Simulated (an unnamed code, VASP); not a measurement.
**InSe (In2Se2 bilayer, AA'): VASP beside the unnamed code**

Aim: how closely do two programs agree when they are given the same cell, functional and k mesh? The cell is taken from a series of runs on this material, whose earlier steps may have relaxed, scaled, displaced or heated it; both programs get it as it stands.

Main program and level: unnamed code; plane waves, with VASP 6.6.1 beside it; PBE with D3(BJ).

## (1) Set-up

The cell holds 8 atoms: 4 Se and 4 In. Cell: a = 4.029 Å, b = 4.029 Å, c = 31.780 Å, α = 90.0°, β = 90.0°, γ = 120.0°. Vacuum lies along c.

## (2) VASP: single point, PBE with D3(BJ)

A single point takes one fixed geometry, so differences don't come from the geometry; what else differs is listed under the comparison.

Lines of VASP's logs that name or quote its potential files are left out.

INCAR reads:

```
SYSTEM = InSe
PREC = Accurate
ENCUT = 400
EDIFF = 1E-06
NELM = 120
ISMEAR = -1
SIGMA = 0.02585
LREAL = .FALSE.
ALGO = Normal
GGA = PE
IVDW = 12
NBANDS = 47
LORBIT = 11
LWAVE = .FALSE.
LCHARG = .FALSE.
ISIF = 2
LDIPOL = .TRUE.
IDIPOL = 3
DIPOL = 0.5 0.5 0.5
LVHAR = .TRUE.
LASPH = .TRUE.
GGA_COMPAT = .FALSE.
EFERMI = MIDGAP
NELMDL = -8
KPAR = 2
```

POSCAR reads:

```
InSe
1.0
    4.0292789442      0.0000000000      0.0000000000
   -2.0146394721      3.4894579246      0.0000000000
    0.0000000000      0.0000000000     31.7799747480
Se In
4 4
Direct
    0.3333333334      0.6666666667      0.2831972043
    0.3333333334      0.6666666667      0.4523734767
    0.0000000000      0.0000000001      0.5476265233
    0.0000000000      0.0000000001      0.7168027957
    0.0000000000      0.0000000001      0.3238885628
    0.0000000000      0.0000000001      0.4118096875
    0.3333333334      0.6666666667      0.5881903125
    0.3333333334      0.6666666667      0.6761114372
```

KPOINTS reads:

```
Automatic mesh
0
Gamma
12 12 1
0 0 0
```

Potentials, in the order of the species: Se and In_d (PBE family, release 64).

On the command line:

```console
mpirun -np 2 vasp_std
```

Numbers of over 12 decimals in the logs are rounded to 6 here.

The log of the run:

```text
[banner, memory and clock lines left out]
running    2 mpi-ranks, on    1 nodes
 distrk:  each k-point on    1 cores,    2 groups
 distr:  one band on    1 cores,    1 groups

 POSCAR found type information on POSCAR SeIn
 POSCAR found :  2 types and       8 ions
 LDA part: xc-table for (Slater+PW92), standard interpolation
 POSCAR, INCAR and KPOINTS ok, starting setup
 FFT: planning ... GRIDC
 FFT: planning ... GRID_SOFT
 FFT: planning ... GRID
 WAVECAR not read
 entering main loop
       N       E                     dE             d eps       ncg     rms          rms(c)
DAV:   1     0.648434324759E+03    0.64843E+03   -0.28870E+04  1898   0.124E+03
DAV:   2     0.547344130355E+02   -0.59370E+03   -0.57930E+03  2002   0.342E+02
DAV:   3    -0.251840398262E+02   -0.79918E+02   -0.78511E+02  2213   0.161E+02
DAV:   4    -0.291456417021E+02   -0.39616E+01   -0.39472E+01  2101   0.392E+01
DAV:   5    -0.292877039883E+02   -0.14206E+00   -0.14203E+00  2353   0.693E+00
DAV:   6    -0.292946010001E+02   -0.68970E-02   -0.68969E-02  2907   0.132E+00
DAV:   7    -0.292946958170E+02   -0.94817E-04   -0.94816E-04  2785   0.154E-01
DAV:   8    -0.292946988432E+02   -0.30262E-05   -0.30263E-05  2531   0.253E-02    0.901E+00
DAV:   9    -0.283898455949E+02    0.90485E+00   -0.16456E+00  2316   0.171E+01    0.561E+00
DAV:  10    -0.283771190305E+02    0.12727E-01   -0.10629E+00  2571   0.612E+00    0.122E+00
DAV:  11    -0.283646035948E+02    0.12515E-01   -0.10364E-01  2618   0.367E+00    0.822E-01
DAV:  12    -0.283667498384E+02   -0.21462E-02   -0.22186E-02  2304   0.782E-01    0.268E-01
DAV:  13    -0.283669521334E+02   -0.20229E-03   -0.18363E-03  2496   0.480E-01    0.115E-01
DAV:  14    -0.283672036538E+02   -0.25152E-03   -0.74325E-04  2487   0.170E-01    0.384E-02
[...]
DAV:  21    -0.283675048499E+02   -0.17389E-04   -0.17245E-06  1518   0.416E-03    0.839E-04
DAV:  22    -0.283675091458E+02   -0.42959E-05   -0.15112E-07  1422   0.266E-03    0.694E-04
DAV:  23    -0.283675115530E+02   -0.24073E-05   -0.51311E-08  1289   0.233E-03    0.532E-04
DAV:  24    -0.283675139358E+02   -0.23828E-05   -0.63286E-08  1361   0.147E-03    0.401E-04
DAV:  25    -0.283675155037E+02   -0.15679E-05   -0.50828E-08  1353   0.173E-03    0.181E-04
DAV:  26    -0.283675169214E+02   -0.14177E-05   -0.24737E-08  1275   0.657E-04    0.151E-04
DAV:  27    -0.283675180607E+02   -0.11393E-05   -0.31490E-08  1270   0.104E-03    0.102E-04
DAV:  28    -0.283675182985E+02   -0.23777E-06   -0.62019E-09  1243   0.469E-04
   1 F= -.30433783E+02 E0= -.30433783E+02  d E =-.526192E-10
```

OUTCAR, selected parts (step 2):

```text
ion  position               nearest neighbor table
   1  0.333  0.667  0.283-   5 2.66   5 2.66   5 2.66
   2  0.333  0.667  0.452-   6 2.66   6 2.66   6 2.66
   3  0.000  0.000  0.548-   7 2.66   7 2.66   7 2.66
   4  0.000  0.000  0.717-   8 2.66   8 2.66   8 2.66
   5  0.000  0.000  0.324-   1 2.66   1 2.66   1 2.66   6 2.79
   6  0.000  0.000  0.412-   2 2.66   2 2.66   2 2.66   5 2.79
   7  0.333  0.667  0.588-   3 2.66   3 2.66   3 2.66   8 2.79
   8  0.333  0.667  0.676-   4 2.66   4 2.66   4 2.66   7 2.79

  LATTYP: Found a hexagonal cell.
 ALAT       =     4.0292789442
 C/A-ratio  =     7.8872610182

 Subroutine GETGRP returns: Found 12 space group operations
 (whereof  6 operations were pure point group operations)

The static configuration has the point symmetry C_3v.
 The point group associated with its full space group is D_3d.

 Found     19 irreducible k-points:

   k-points           NKPTS =     19   k-points in BZ     NKDIM =     19   number of bands    NBANDS=     47

   dimension x,y,z NGX =    28 NGY =   28 NGZ =  210
   dimension x,y,z NGXF=    56 NGYF=   56 NGZF=  420

   ENCUT  =  400.0 eV  29.40 Ry    5.42 a.u.   6.57  6.57 51.83*2*pi/ulx,y,z

   NELECT =      76.0000    total number of electrons

 k-points in reciprocal lattice and weights: Automatic mesh
   0.00000000  0.00000000  0.00000000       0.007
   0.08333333  0.00000000  0.00000000       0.042
   0.16666667  0.00000000  0.00000000       0.042
   0.25000000  0.00000000  0.00000000       0.042
   0.33333333  0.00000000  0.00000000       0.042
   0.41666667  0.00000000  0.00000000       0.042
   0.50000000  0.00000000  0.00000000       0.021
   0.08333333  0.08333333  0.00000000       0.042
   0.16666667  0.08333333  0.00000000       0.083
[...]
0.33333333  0.25000000  0.00000000       0.083
   0.33333333  0.33333333  0.00000000       0.014

 dipolmoment           0.000000      0.000000     -0.000020 electrons x Angstroem

 average (electrostatic) potential at core
       1 -58.4663       2 -58.5163       3 -58.5164       4 -58.4666       5-101.6004
       6-101.6186       7-101.6187       8-101.6006

 E-fermi :  -0.2186

 k-point     1 :       0.0000    0.0000    0.0000
  band No.  band energies     occupation
    ...
     34      -1.5238      2.00000
     35      -1.5238      2.00000
     36      -1.4691      2.00000
     37      -1.4691      2.00000
     38      -0.8394      2.00000
     39       0.2900      0.00000
     40       0.9813      0.00000
     41       1.7359      0.00000
     42       1.7602      0.00000
     43       3.8939      0.00000
    ...

 k-point     2 :       0.0833    0.0000    0.0000
  band No.  band energies     occupation
    ...
     34      -1.6371      2.00000
     35      -1.6033      2.00000
     36      -1.5391      2.00000
     37      -1.3333      2.00000
     38      -0.7820      2.00000
     39       0.7088      0.00000
     40       1.2292      0.00000
     41       2.1060      0.00000
     42       2.1173      0.00000
     43       3.4939      0.00000
    ...

 k-point     3 :       0.1667    0.0000    0.0000
  band No.  band energies     occupation
    ...
     34      -1.8511      2.00000
     35      -1.8062      2.00000
     36      -1.7230      2.00000
     37      -1.2572      2.00000
     38      -0.8261      2.00000
     39       1.3232      0.00000
     40       1.5753      0.00000
     41       2.3145      0.00000
     42       2.4759      0.00000
     43       3.2317      0.00000
    ...

 Edisp (eV)   -2.06626

  Total       0.00023     0.00023    -0.00511    -0.00000    -0.00000    -0.00000
  in kB       0.00082     0.00082    -0.01834    -0.00000    -0.00000    -0.00000
  external pressure =       -0.01 kB  Pullay stress =        0.00 kB

  energy-cutoff  :      400.00
  volume of cell :      446.83
      direct lattice vectors                 reciprocal lattice vectors
     4.029278944  0.000000000  0.000000000     0.248183363  0.143288732  0.000000000
    -2.014639472  3.489457925  0.000000000     0.000000000  0.286577463  0.000000000
     0.000000000  0.000000000 31.779974748     0.000000000  0.000000000  0.031466356

 POSITION                                       TOTAL-FORCE (eV/Angst)
 -----------------------------------------------------------------------------------
      0.00000      2.32631      9.00000         0.000000     -0.000000     -0.015880
      0.00000      2.32631     14.37642        -0.000000     -0.000000      0.018011
     -0.00000      0.00000     17.40356        -0.000000      0.000000     -0.018011
     -0.00000      0.00000     22.77997        -0.000000     -0.000000      0.015880
     -0.00000      0.00000     10.29317         0.000000     -0.000000      0.012769
     -0.00000      0.00000     13.08730         0.000000     -0.000000     -0.013325
      0.00000      2.32631     18.69267         0.000000      0.000000      0.013325
      0.00000      2.32631     21.48680        -0.000000     -0.000000     -0.012769
 -----------------------------------------------------------------------------------
    total drift:                               -0.000000     -0.000000     -0.001153

  FREE ENERGIE OF THE ION-ELECTRON SYSTEM (eV)
  ---------------------------------------------------
  free  energy   TOTEN  =       -30.4337831226 eV

  energy  without entropy=      -30.4337831226  energy(sigma->0) =      -30.43378312

 vacuum level on the upper side and lower side of the slab         4.883         4.883

 total charge
# of ion       s       p       d       tot
------------------------------------------
    1        1.471   2.333   0.021   3.825
    2        1.474   2.331   0.022   3.827
    3        1.474   2.331   0.022   3.827
    4        1.471   2.333   0.021   3.825
    5        0.858   0.655   9.882  11.396
    6        0.860   0.657   9.882  11.398
    7        0.860   0.657   9.882  11.398
    8        0.858   0.655   9.882  11.396
--------------------------------------------------
tot          9.326  11.952  39.615  60.892

[... 3 further parts left out ...]
```

## (3) the unnamed code: single point, PBE with D3(BJ)

The unnamed code runs on its default PAW (the set named soft_2) files.

The same cell, functional, mesh and smearing now go to the unnamed code, which takes its cutoff from its data sets.

input.yaml reads:

```yaml
crystal:
  lattice:
    - [4.0292789442, 0.0, 0.0]
    - [-2.0146394721, 3.4894579246, 0.0]
    - [0.0, 0.0, 31.779974748]
  atoms:
    - { symbol: Se, position: [0.3333333333, 0.6666666667, 0.2831972043] }
    - { symbol: In, position: [0.0, 0.0, 0.3238885628] }
    - { symbol: In, position: [0.0, 0.0, 0.4118096875] }
    - { symbol: Se, position: [0.3333333333, 0.6666666667, 0.4523734767] }
    - { symbol: Se, position: [0.0, 0.0, 0.5476265233] }
    - { symbol: In, position: [0.3333333333, 0.6666666667, 0.5881903125] }
    - { symbol: In, position: [0.3333333333, 0.6666666667, 0.6761114372] }
    - { symbol: Se, position: [0.0, 0.0, 0.7168027957] }
kpoints:
  mp_grid: { grid: [12, 12, 1] }
  band_path:
    path: [[0, 0, 0], [0.5, 0, 0], [0.33333333, 0.33333333, 0], [0, 0, 0]]
    npoints: 16
hamiltonian:
  xc: pbe
  dispersion: d3bj
scf:
  occupations: { method: fermi_dirac, width: 0.02585 }
  convergence: { dr2_threshold: 1.0e-10 }
efield:
  axis: 3
  dipole_correction: true
  ramp_position: 0.97
  ramp_width: 0.06
  amplitude: 0
output:
  dos: { projected: true, e_range: [-6, 5] }
  write_potential: true
  write_density: true
  volumetric_format: npy
  elf: true
```

On the command line:

```console
dft run input.yaml --threads 4 --pin off --max-ram 8192MiB --backend cpu --events-out ev --progress --plain --runs-dir out
```

The log of the run:

```text
Engine: dft, x86_64-unknown-linux-gnu
Pseudopotentials: kind: paw
Pseudopotential: Se, paw, valence charge 16, recommended cutoff 420 eV (normal), Se.paw
Pseudopotential: In, paw, valence charge 13, recommended cutoff 420 eV (normal), In.paw
Functional definition: PBE
  parameter kappa = 0.804
  parameter beta = 0.066725
  exchange = pbe_x(kappa = kappa, mu = beta*pi^2/3)
  correlation = pbe_c(beta = beta)
Crystal: 8 atoms, lattice volume = 446.826 Å³
Basis set: ecut = 420 eV, 8759 PW (Γ)
Bands: 70, of which v1, the nominal top of the filled ones, is band 58 counted from 1 (57 counted from 0)
Symmetry: 6 space group operations
k-points: 19 of 144 (time reversal used)
Non-local potential: Se, projectors of the file, l = 0: 2, l = 1: 2, l = 2: 3, l = 3: 1
Non-local potential: In, projectors of the file, l = 0: 2, l = 1: 2, l = 2: 2, l = 3: 2
PAW form: soft (Blöchl's): semilocal exchange-correlation on the pseudo side does not see the compensation charge
PAW one-centre angular grid: Se, 590 points (default); XC on 64 Gauss nodes
PAW one-centre angular grid: In, 590 points (default); XC on 64 Gauss nodes
Initial density: superposition of atomic densities (neutral atoms: chi_scale 0, normalization atom), corrected by the library's trained network
Initial wavefunctions: pseudopotential atomic-orbital guess
Functional: x = pbe(κ = 0.804, μ = 0.219515), c = pbe(β = 0.066725)
SCF iter   1: F=—  HF=-44273.892003 eV  |F-HF|=—  |Δ(HF+E_count)|=         —  Δρ=1.60e-3  dr2=7.84e-2  ethr=1.77e-3  p=0.000 e·Å  D=1.58e-13 V/Å  ΔV_dip=-0.00 eV  dr2_dipole=1.47e-7  V_vac-E_F(+/−)=5.23/5.23 eV  ⟨swp⟩=7.6  Hψ=5759  notcnv=0  defer=2
efield: sawtooth ramp at fractional position 0.9700 (set: `efield.ramp_position`, or a place that a band, a saddle search or an elastic batch's reference lends), width 0.0600; the density the first Hamiltonian is built on has a dipole p = 0.000 e·Å; the dipole correction subtracts the counter field D = 1.58e-13 V/Å, which shifts the + side's vacuum level by -0.00 eV against the − side's; the planar-averaged density in the ramp window peaks in size at 1.5e-5 e/Å³
preconditioner: auto → Resta (q_TF=auto, 2.179 Å⁻¹)  ε∞=2.2  [insulator: Δε(μ)=1.087 eV  Ē_g=13.860 eV  σ=0.026 eV  W_gap=1.00  n_scr=100 (ndim 8)  ℏωp=15.3 eV  f_vac=0.479  D(μ)=0.00/eV (n_scr^D=0)  ε∞_Penn≈2.2  vacuum switching on, ρ_ref=1.4e-2 e/Å³]
SCF iter   2: F=—  HF=-44273.895839 eV  |F-HF|=—  |Δ(HF+E_count)|=   3.84e-3  Δρ=1.42e-3  dr2=1.19e-1  ethr=6.75e-5  p=0.000 e·Å  D=8.19e-5 V/Å  ΔV_dip=-0.00 eV  dr2_dipole=9.52e-7  V_vac-E_F(+/−)=4.94/4.94 eV  ⟨swp⟩=3.0  Hψ=1855  notcnv=0  defer=138
SCF iter   3: F=—  HF=-44273.884115 eV  |F-HF|=—  |Δ(HF+E_count)|=   1.17e-2  Δρ=4.04e-4  dr2=2.93e-3  ethr=6.75e-5  p=-0.000 e·Å  D=-1.65e-5 V/Å  ΔV_dip=0.00 eV  dr2_dipole=4.86e-8  V_vac-E_F(+/−)=5.12/5.12 eV  ⟨swp⟩=2.3  Hψ=1452  notcnv=0  defer=138
SCF iter   4: F=—  HF=-44273.884109 eV  |F-HF|=—  |Δ(HF+E_count)|=   5.95e-6  Δρ=2.02e-4  dr2=2.51e-4  ethr=2.53e-6  p=0.000 e·Å  D=1.45e-5 V/Å  ΔV_dip=-0.00 eV  dr2_dipole=3.10e-8  V_vac-E_F(+/−)=5.10/5.10 eV  ⟨swp⟩=2.0  Hψ=1430  notcnv=0  defer=138
SCF iter   5: F=—  HF=-44273.884228 eV  |F-HF|=—  |Δ(HF+E_count)|=   1.19e-4  Δρ=6.00e-5  dr2=1.48e-5  ethr=2.17e-7  p=-0.000 e·Å  D=-2.87e-5 V/Å  ΔV_dip=0.00 eV  dr2_dipole=1.24e-7  V_vac-E_F(+/−)=5.10/5.10 eV  ⟨swp⟩=2.0  Hψ=1544  notcnv=0  defer=138
SCF iter   6: F=—  HF=-44273.884248 eV  |F-HF|=—  |Δ(HF+E_count)|=   1.98e-5  Δρ=1.72e-5  dr2=4.19e-6  ethr=1.27e-8  p=0.000 e·Å  D=1.20e-4 V/Å  ΔV_dip=-0.00 eV  dr2_dipole=2.25e-6  V_vac-E_F(+/−)=5.09/5.10 eV  ⟨swp⟩=2.0  Hψ=1923  notcnv=0  defer=138
SCF iter   7: F=—  HF=-44273.884368 eV  |F-HF|=—  |Δ(HF+E_count)|=   1.20e-4  Δρ=1.46e-5  dr2=8.45e-6  ethr=3.61e-9  p=-0.000 e·Å  D=-2.02e-4 V/Å  ΔV_dip=0.01 eV  dr2_dipole=6.35e-6  V_vac-E_F(+/−)=5.10/5.09 eV  ⟨swp⟩=2.3  Hψ=1833  notcnv=0  defer=138
SCF iter   8: F=—  HF=-44273.884367 eV  |F-HF|=—  |Δ(HF+E_count)|=   1.05e-6  Δρ=5.21e-6  dr2=3.74e-7  ethr=3.61e-9  p=-0.000 e·Å  D=-3.62e-5 V/Å  ΔV_dip=0.00 eV  dr2_dipole=2.05e-7  V_vac-E_F(+/−)=5.09/5.09 eV  ⟨swp⟩=2.0  Hψ=1367  notcnv=0  defer=138
SCF iter   9: F=—  HF=-44273.884367 eV  |F-HF|=—  |Δ(HF+E_count)|=   1.45e-7  Δρ=1.49e-6  dr2=2.01e-8  ethr=3.22e-10  p=-0.000 e·Å  D=-7.18e-6 V/Å  ΔV_dip=0.00 eV  dr2_dipole=7.68e-9  V_vac-E_F(+/−)=5.09/5.09 eV  ⟨swp⟩=2.0  Hψ=1458  notcnv=0  defer=138
SCF iter  10: F=—  HF=-44273.884367 eV  |F-HF|=—  |Δ(HF+E_count)|=   1.87e-8  Δρ=4.15e-7  dr2=7.28e-10  ethr=1.73e-11  p=-0.000 e·Å  D=-7.33e-7 V/Å  ΔV_dip=0.00 eV  dr2_dipole=6.22e-11  V_vac-E_F(+/−)=5.09/5.09 eV  ⟨swp⟩=2.1  Hψ=1791  notcnv=0  defer=138
SCF iter  11: F=—  HF=-44273.884367 eV  |F-HF|=—  |Δ(HF+E_count)|=   1.76e-9  Δρ=1.24e-7  dr2=2.50e-10  ethr=1.00e-12  p=-0.000 e·Å  D=-2.29e-8 V/Å  ΔV_dip=0.00 eV  dr2_dipole=3.25e-13  V_vac-E_F(+/−)=5.09/5.09 eV  ⟨swp⟩=11.8  Hψ=4802  notcnv=0
SCF iter  12: F=—  HF=-44273.884367 eV  |F-HF|=—  |Δ(HF+E_count)|=  1.38e-10  Δρ=6.93e-8  dr2=2.22e-10  ethr=1.00e-12  p=-0.000 e·Å  D=-4.83e-8 V/Å  ΔV_dip=0.00 eV  dr2_dipole=1.72e-13  V_vac-E_F(+/−)=5.09/5.09 eV  ⟨swp⟩=2.9  Hψ=2642  notcnv=0
SCF iter  13: F=-44273.884367 eV  HF=-44273.884367 eV  |F-HF|=1.24e-10  |Δ(HF+E_count)|=  2.91e-11  Δρ=3.51e-8  dr2=2.79e-11  ethr=1.00e-12  p=-0.000 e·Å  D=-3.11e-8 V/Å  ΔV_dip=0.00 eV  dr2_dipole=6.63e-14  V_vac-E_F(+/−)=5.09/5.09 eV  ⟨swp⟩=1.2  Hψ=2660  notcnv=0
SCF 1 converged in 13 iterations: F = -44273.884367 eV  dr2 = 2.79e-11
  greatest PAW one-centre occupation: 1.000 electrons in one spin orbital (limit 2), on the Se atom at site 4 (counted from 0), in its partial waves of l = 2
NSCF: frozen V_eff on 49 k-points
efield: sawtooth ramp at fractional position 0.9700 (kept from the solve that this one continues, or follows in the run), width 0.0600; the density the first Hamiltonian is built on has a dipole p = -0.000 e·Å; the dipole correction subtracts the counter field D = -3.11e-8 V/Å, which shifts the + side's vacuum level by +0.00 eV against the − side's; the planar-averaged density in the ramp window peaks in size at 1.4e-5 e/Å³
WARN: The output density's exchange-correlation potential varies sharply where the density is thin. Do not read a vacuum level from v_tot or v_xc, or from such a field of the output density. On a cell that repeats whose density bears no net charge and no dipole along the vacuum's axis use v_es (v_loc + v_h of the components); under efield.dipole_correction with no amplitude use v_es + v_field, which holds any externa [...]
SCF converged after 13 iterations
Free energy (F): -44273.884367 eV
Harris-Foulkes:  -44273.884367 eV  (|F-HF|=1.24e-10)
Internal energy: -44273.884367 eV  (E = F + TS)
E sigma→0 (E₀):  -44273.884367 eV
Fermi energy:    1.452636 eV
Dipole field:    D = 0.000000 V/Å  (p = 0.000000 e·Å, saw-weighted, corrected)
Work function:   Φ+ = 5.0944 eV   Φ− = 5.0944 eV
Levels:          The Fermi level and band energies are counted from a zero that moves with the ramp; work functions are not
--- Per-component energies (eV) ---
  E_band       = -2512.644638
  E_kinetic    = 1444.160218
  E_local      = -121987.191340  (includes V_loc(G=0)·N_el)
  E_nonlocal   = -914.108240
  E_hartree    = 60035.625599
  E_xc         = -1276.800465
  E_vxc        = -788.095683  (∫ρ·V_xc dr)
  E_paw        = -24265.530080  (= ΣΔE_a)
  E_vpaw       = -338.657835  (= ΣTr[D̂ρ^β])
  E_aug_tail   = -0.002306  (compensation charges beyond the density's cutoff)
  E_efield     = 0.000000  (sawtooth field / dipole correction)
  E_vefield    = 0.000000  (∫n·V_field dr)
  E_ewald      = 42692.028851
  E_disp       = -2.066604  (pairwise vdW)
  E_smearing   = -0.000000  (= −TS)
  E_closure    = -0.000000  (closes the sum)
  Σ components = -44273.884367   (vs F -44273.884367, Δ=0.00e0)
--- Band table (eV; the first three rows and the last of 19) ---
  k-point 0: bands = [... 54 lower, 0.1431, 0.1983, 0.1983, 0.8237, 1.9631, 2.6539, 3.4090, 3.4369, ... 8 higher]
  k-point 1: bands = [... 54 lower, 0.0637, 0.1285, 0.3306, 0.8803, 2.3804, 2.9012, 3.7810, 3.7905, ... 8 higher]
  k-point 2: bands = [... 54 lower, -0.1389, -0.0553, 0.4055, 0.8356, 2.9931, 3.2456, 3.9854, 4.1477, ... 8 higher]
  k-point 18: bands = [... 54 lower, -0.8323, -0.8323, -0.3841, -0.3841, 2.9554, 3.2505, 3.6455, 3.6455, ... 8 higher]
```

Elapsed: 25 s, on 4 threads of Intel Xeon Platinum 8488C (Sapphire Rapids), shared host; peak memory 1.8 GiB.

In the SCF lines HF is the Harris–Foulkes energy and dr2 the Hartree energy of the density residual, in eV; the loop may stop once dr2 is under the threshold and the program's other checks hold. Hψ counts applications of the Hamiltonian.

## (4) Differences

Known differences besides the potentials themselves: the data sets hold 116 valence electrons in the unnamed code (on its default PAW (the set named soft_2) files) and 76 in VASP; the cutoff is 420 eV in the unnamed code and 400 eV in VASP. Total energies have different zeros and are not compared.

Both answers:

```tsv
quantity	unnamed code	VASP	difference
gap on the k mesh (eV)	1.083	1.072	+0.011
```

A gap on the mesh is an upper bound, since the band edges may lie between its points. Where the cell holds vacuum, a pressure given here is an average over it and none of the material.

## (5) Results

```
difference in gap on the k mesh (single point, PBE with D3(BJ)) : 0.011 eV
```

**Reading.** The difference in gap on the k mesh is 0.011 eV (single point, PBE with D3(BJ)), within the 0.08 eV picked in this series as the mark of a large difference. The data sets hold unlike numbers of valence electrons (116 in the unnamed code and 76 in VASP), so part of the differences may come from the potentials. How closely two codes agree says nothing of how well the functional describes the real material.

[Lines on the potential files, build, host, timing and source positions are cut from VASP's logs without a mark.]

[Logs are printed without paths, hosts, clocks, repeated set-up lines and the standing remarks that a program may print on its own settings, such as how far it seeks lower states.]

[Hosts, paths, dates, database ids (printed as entryN), source tags and the programs' standing remarks are cut or masked in the printed files.]

[VASP runs that did not converge can be left out without a line of their own.]
